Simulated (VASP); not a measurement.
All values below come from PBE GGA, VASP's PBE PAW potentials (set 64) (plane waves; VASP).

The input files of a VASP run:

POSCAR:
```
LiI(110) slab
1.0
  4.2567830000   0.0000000000   0.0000000000
  0.0000000000   6.0200000000   0.0000000000
  0.0000000000   0.0000000000  27.7703480000
Li I
6 6
Direct
  0.0000000000   0.0000000000   0.3083940000
  0.5000000000   0.5000000000   0.3850360000
  0.0000000000   0.0000000000   0.4616790000
  0.5000000000   0.5000000000   0.5383210000
  0.0000000000   0.0000000000   0.6149640000
  0.5000000000   0.5000000000   0.6916060000
  0.5000000000   0.0000000000   0.3850360000
  0.0000000000   0.5000000000   0.3083940000
  0.5000000000   0.0000000000   0.5383210000
  0.0000000000   0.5000000000   0.4616790000
  0.5000000000   0.0000000000   0.6916060000
  0.0000000000   0.5000000000   0.6149640000
```

### INCAR
```
# general
SYSTEM   =  LiI(110) slab
PREC     =  Normal
ENCUT    =  450
LREAL    =  .FALSE.   # projection in real space or not
LASPH    =  .TRUE.

# electronic loop
EDIFF    =  1E-5
NELM     =  100   # most electronic steps
NELMIN   =  4
ALGO     =  Normal
LMAXMIX  =  4

# smearing
ISMEAR   =  0
SIGMA    =  0.05   # width (eV)

# functional
GGA      =  PE   # PBE

# ions
IBRION   =  2   # conjugate gradients
NSW      =  50
ISIF     =  2
EDIFFG   =  -0.03   # ionic stop

# output
LWAVE    =  .TRUE.
LCHARG   =  .FALSE.

# other
LDIPOL   =  .TRUE.
IDIPOL   =  3
DIPOL    =  0.5 0.5 0.5
```

File KPOINTS:
```
kpoints
0
gamma
  5 4 1
0 0 0
```

POTCAR, in this order: Li_sv I (PBE.64 set). Program: vasp_std.

What will the output report for the number of irreducible k-points (NKPTS), largest plane-wave count, number of space-group operations, FFT grid (NGX, NGY, NGZ)?

```yaml
number of irreducible k-points (NKPTS): 9
largest_plane_wave_count: 15479
number_of_space_group_operations: 8
FFT grid (NGX, NGY, NGZ): 24 × 32 × 144
```

The cell is a thin slab with vacuum, built from LiI (rock salt): (110) face.
